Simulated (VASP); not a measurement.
# Hf2Pd2Se2Br2O3 (P-3m1) in VASP: single point with PBE

Aim: the single point of Hf2Pd2Se2Br2O3 with PBE.

Everything below comes from runs of VASP 6.6.1. Logs are shortened: lines on timing, memory, paths and dates and some standing lists are left out, and cuts for length are marked.

### 1 The cell of the first run

Symmetry: P-3m1, No. 164, trigonal system. Conventional cell: a = 3.726 Å, b = 3.726 Å, c = 17.009 Å, α = 90.00°, β = 90.00°, γ = 120.00°. Within 2.9 Å of Hf (site symmetry 3m) lie 7 O at 2.15 to 2.43 Å and 1 Se at 2.73 Å. Pd (site symmetry 3m) has 3 Se at 2.51 Å and 3 Br at 2.70 Å within 3.3 Å. Within 3.4 Å of Se (site symmetry 3m) lie 3 Pd at 2.51 Å and 1 Hf at 2.73 Å and 3 O at 3.38 Å. Within 3.8 Å of Br (site symmetry 3m) lie 3 Pd at 2.70 Å and 3 Se at 3.63 Å and 6 Br at 3.73 Å. Within 2.9 Å of O (site symmetry 3m) lie 4 Hf at 2.15 to 2.37 Å and 3 O at 2.48 Å. O (site symmetry -3m) has 6 Hf at 2.43 Å and 6 O at 2.48 Å within 3.2 Å.

### 2 Single point, PBE

POSCAR reads:

```
Hf2Pd2Se2Br2O3
1.0
    3.7261260981      0.0000000000      0.0000000000
   -1.8630630491      3.2269198586      0.0000000000
    0.0000000000      0.0000000000     17.0086660933
Hf Pd Se Br O
2 2 2 2 3
Direct
    0.6666666667      0.3333333333      0.9338490325
    0.3333333333      0.6666666667      0.0661509675
    0.0000000000      0.0000000000      0.3029762180
    0.0000000000      0.0000000000      0.6970237820
    0.3333333333      0.6666666667      0.2264877461
    0.6666666667      0.3333333333      0.7735122539
    0.6666666667      0.3333333333      0.3986231081
    0.3333333333      0.6666666667      0.6013768919
    0.3333333333      0.6666666667      0.9268912924
    0.6666666667      0.3333333333      0.0731087076
    0.0000000000      0.0000000000      0.0000000000
```

INCAR.step1 reads:

```
PREC     = Accurate       # precision mode
ENCUT    = 520            # plane-wave cutoff, eV
EDIFF    = 1E-6           # SCF threshold, eV
ISMEAR   = 0              # smearing method
SIGMA    = 0.1            # smearing width, eV
LREAL    = False          # projectors in reciprocal space
LASPH    = True           # aspherical terms in the spheres
NELM     = 100            # most SCF steps
ALGO     = Normal         # electronic algorithm
ISIF     = 2              # what is computed and relaxed
LWAVE    = False          # write WAVECAR
LCHARG   = True           # write CHGCAR
LMAXMIX  = 4              # l up to which the mixer works
GGA      = PE             # functional
NBANDS   = 53             # bands
```

KPOINTS.step1 reads:

```
Automatic mesh
0
Gamma
  12 12 2
```

INCAR.step2 reads:

```
PREC     = Accurate       # precision mode
ENCUT    = 520            # plane-wave cutoff, eV
EDIFF    = 1E-6           # SCF threshold, eV
ISMEAR   = -5             # smearing method
SIGMA    = 0.1            # smearing width, eV
LREAL    = False          # projectors in reciprocal space
LASPH    = True           # aspherical terms in the spheres
NELM     = 100            # most SCF steps
ALGO     = Normal         # electronic algorithm
ISIF     = 2              # what is computed and relaxed
LWAVE    = False          # write WAVECAR
LCHARG   = False          # write CHGCAR
LMAXMIX  = 4              # l up to which the mixer works
GGA      = PE             # functional
LORBIT   = 10             # projections on sites
NBANDS   = 53             # bands
NEDOS    = 1001           # points of the DOS
ICHARG   = 11             # starting density
```

KPOINTS.step2 reads:

```
Automatic mesh
0
Gamma
  18 18 3
```

Potentials or basis: VASP PAW PBE potentials, release 64 (Hf_pv, Pd, Se, Br, O).

Launch:

```bash
cat potpaw_PBE.64/Hf_pv/POTCAR potpaw_PBE.64/Pd/POTCAR potpaw_PBE.64/Se/POTCAR potpaw_PBE.64/Br/POTCAR potpaw_PBE.64/O/POTCAR > POTCAR
cp INCAR.step1 INCAR
cp KPOINTS.step1 KPOINTS
mpirun -np 1 vasp_std > vasp.out
cp INCAR.step2 INCAR
cp KPOINTS.step2 KPOINTS
mpirun -np 1 vasp_std > vasp.out
```

OUTCAR:

```text
PREC = Accurate
   ENCUT = 520
   EDIFF = 1E-6
   ISMEAR = -5
   LREAL = False
   LASPH = True
   NELM = 100
   ISIF = 2
   GGA = PE
   LORBIT = 10
   ICHARG = 11

 ion  position               nearest neighbor table
   1  0.667  0.333  0.934-   9 2.15   9 2.15   9 2.15  10 2.37  11 2.43  11 2.43  11 2.43   6 2.73
                             2 3.11   2 3.11   2 3.11
   2  0.333  0.667  0.066-  10 2.15  10 2.15  10 2.15   9 2.37  11 2.43  11 2.43  11 2.43   5 2.73
                             1 3.11   1 3.11   1 3.11
   3  0.000  0.000  0.303-   5 2.51   5 2.51   5 2.51   7 2.70   7 2.70   7 2.70
   4  0.000  0.000  0.697-   6 2.51   6 2.51   6 2.51   8 2.70   8 2.70   8 2.70
   5  0.333  0.667  0.226-   3 2.51   3 2.51   3 2.51   2 2.73
   6  0.667  0.333  0.774-   4 2.51   4 2.51   4 2.51   1 2.73
   7  0.667  0.333  0.399-   3 2.70   3 2.70   3 2.70
   8  0.333  0.667  0.601-   4 2.70   4 2.70   4 2.70
   9  0.333  0.667  0.927-   1 2.15   1 2.15   1 2.15   2 2.37
  10  0.667  0.333  0.073-   2 2.15   2 2.15   2 2.15   1 2.37
  11  0.000  0.000  0.000-   1 2.43   2 2.43   2 2.43   1 2.43   1 2.43   2 2.43

  LATTYP: Found a hexagonal cell.
 ALAT       =     3.7261260981
 C/A-ratio  =     4.5647049095

  Lattice vectors:

 A1 = (   3.7261260981,   0.0000000000,   0.0000000000)
 A2 = (  -1.8630630491,   3.2269198586,   0.0000000000)
 A3 = (   0.0000000000,   0.0000000000,  17.0086660933)

Analysis of symmetry for initial positions (statically):
=====================================================================
 Subroutine PRICEL returns:
 Original cell was already a primitive cell.

 Routine SETGRP: Setting up the symmetry group for a
 hexagonal supercell.

 Subroutine GETGRP returns: Found 12 space group operations
 (whereof 12 operations were pure point group operations)
 out of a pool of 24 trial point group operations.

The static configuration has the point symmetry D_3d.

Analysis of symmetry for dynamics (positions and initial velocities):
=====================================================================
 Subroutine PRICEL returns:
 Original cell was already a primitive cell.

 Routine SETGRP: Setting up the symmetry group for a
[... 144 lines left out ...]
   IMIX   =      4    mixing-type and parameters
     AMIX     =   0.40;   BMIX     =  1.00
     AMIX_MAG =   1.60;   BMIX_MAG =  1.00
  volume/ion in A,a.u.               =      18.59       125.46
  Fermi-wavevector in a.u.,A,eV,Ry     =   1.216922  2.299648 20.148843  1.480898
  Thomas-Fermi vector in A             =   2.352259
   LORBIT       =     10    0 simple, 1 ext, 2 COOP (PROOUT), +10 PAW based schemes
   GGA     = PE    functional components
   LHFCALC =     F    Hartree Fock is set to
   AEXX    =    0.0000 exact exchange contribution
   IVDW    =     0    specifies the selected vdW correction
   LEPSILON=     F    determine dielectric tensor
   LRPA    =     F    only Hartree local field effects (RPA)
 non-spin polarized calculation
 Fermi weights with tetrahedron method with Bloechl corrections
  energy-cutoff  :      520.00
  volume of cell :      204.51
 maximum number of plane-waves:      5531

 number of electron      84.0000002 magnetization

 Free energy of the ion-electron system (eV)
  ---------------------------------------------------
  ext. energy  EPLUGINS =         0.00000000
  ---------------------------------------------------
  free energy    TOTEN  =       -71.52237694 eV

  energy without entropy =      -71.52237694  energy(sigma->0) =      -71.52237694

 E-fermi :   4.7099     XC(G=0): -10.2209

 val. band max:        4.7298500904   @ k =   0.0000   0.3333   0.3333
 cond. band min:       4.6867298097   @ k =   0.3333   0.1111   0.0000
 fundamental gap:     -0.0431202806
 Fermi energy:         4.7099362375

 k-point     1 :       0.0000    0.0000    0.0000
  band No.  band energies     occupation
      1     -27.6988      2.00000
      2     -27.4682      2.00000
      3     -27.4682      2.00000
      4     -27.3485      2.00000
      5     -27.3485      2.00000
      6     -27.3154      2.00000
[... 1333 lines left out ...]
     52       8.7507      0.00000
     53       9.1707      0.00000

 [... further k-points ...]

------------------------ aborting loop because EDIFF is reached ----------------------------------------

  FORCE on cell =-STRESS in cart. coord.  units (eV):
  Direction    XX          YY          ZZ          XY          YZ          ZX
  --------------------------------------------------------------------------------------
  -------------------------------------------------------------------------------------
  Total       -1.0935572     -1.0935572     -0.4446401      0.0000000     -0.0000000     -0.0000000
  in kB       -8.5671446     -8.5671446     -3.4833988      0.0000000     -0.0000000     -0.0000000
  external PRESSURE =      -6.8725626 kB  Pullay stress =       0.0000000 kB

 VOLUME and BASIS-vectors are now :
 -----------------------------------------------------------------------------
  energy-cutoff  :      520.00
  volume of cell :      204.51
      direct lattice vectors                 reciprocal lattice vectors
     3.726126098  0.000000000  0.000000000     0.268375244  0.154946519  0.000000000
    -1.863063049  3.226919859  0.000000000     0.000000000  0.309893039  0.000000000
     0.000000000  0.000000000 17.008666093     0.000000000  0.000000000  0.058793558

 POSITION                                       TOTAL-FORCE (eV/Angst)
 -----------------------------------------------------------------------------------
      1.86306      1.07564     15.88353         0.000000     -0.000000      0.147534
     -0.00000      2.15128      1.12514        -0.000000      0.000000     -0.147534
      0.00000      0.00000      5.15322        -0.000000      0.000000     -0.000389
      0.00000      0.00000     11.85544        -0.000000     -0.000000      0.000389
     -0.00000      2.15128      3.85225         0.000000     -0.000000      0.004839
      1.86306      1.07564     13.15641        -0.000000      0.000000     -0.004839
      1.86306      1.07564      6.78005         0.000000      0.000000     -0.004492
     -0.00000      2.15128     10.22862        -0.000000      0.000000      0.004492
     -0.00000      2.15128     15.76518        -0.000000      0.000000      0.069490
      1.86306      1.07564      1.24348         0.000000      0.000000     -0.069490
      0.00000      0.00000      0.00000        -0.000000      0.000000      0.000000
 -----------------------------------------------------------------------------------
    total drift:                                0.000000     -0.000000     -0.000000

  FREE ENERGIE OF THE ION-ELECTRON SYSTEM (eV)
  ---------------------------------------------------
  free  energy   TOTEN  =       -71.5223769444 eV

  energy  without entropy=      -71.5223769444  energy(sigma->0) =      -71.52237694

 total charge

# of ion       s       p       d       tot
------------------------------------------
    1        0.281   6.456   1.455   8.191
    2        0.281   6.456   1.455   8.191
    3        0.401   0.447   8.495   9.343
    4        0.401   0.447   8.495   9.343
    5        1.473   2.286   0.057   3.816
    6        1.473   2.286   0.057   3.816
    7        1.624   3.152   0.028   4.804
    8        1.624   3.152   0.028   4.804
    9        1.566   3.496   0.000   5.062
   10        1.566   3.496   0.000   5.062
   11        1.563   3.458   0.000   5.022
--------------------------------------------------
tot         12.251  35.132  20.072  67.454
```

OSZICAR.step1:

```text
N       E                     dE             d eps       ncg     rms          rms(c)
DAV:   1     0.564952221280E+03    0.56495E+03   -0.41825E+04  4036   0.147E+03
DAV:   2    -0.316082367525E+02   -0.59656E+03   -0.57437E+03  4633   0.345E+02
DAV:   3    -0.796890178670E+02   -0.48081E+02   -0.47256E+02  4856   0.881E+01
DAV:   4    -0.808028007686E+02   -0.11138E+01   -0.11076E+01  5000   0.140E+01
[... 15 lines left out ...]
DAV:  20    -0.715462369488E+02   -0.19454E-04   -0.12011E-04  4777   0.453E-02    0.309E-02
DAV:  21    -0.715462271848E+02    0.97639E-05   -0.16213E-05  4936   0.148E-02    0.172E-02
DAV:  22    -0.715462257137E+02    0.14712E-05   -0.66484E-06  4294   0.747E-03    0.916E-03
DAV:  23    -0.715462239705E+02    0.17432E-05   -0.15204E-05  5254   0.177E-02    0.465E-03
DAV:  24    -0.715462238267E+02    0.14383E-06   -0.19483E-06  3479   0.582E-03
   1 F= -.71546224E+02 E0= -.71519667E+02  d E =-.531127E-01
```

Wall time 15 min (1 thread of AMD EPYC 9R45 (Zen 5), shared host); peak memory 1 GiB.

What came out:

```
Valence electrons inside the program's atomic spheres : Hf 8.19; Pd 9.34; Se 3.82; Br 4.80; O 5.06, 5.02 (each value once)
```

Caveat: spin-orbit coupling is left out, which moves the levels of the heavy elements; this functional lacks dispersion, which binds layers or chains, so the pressure and a relaxed spacing across them are unreliable.
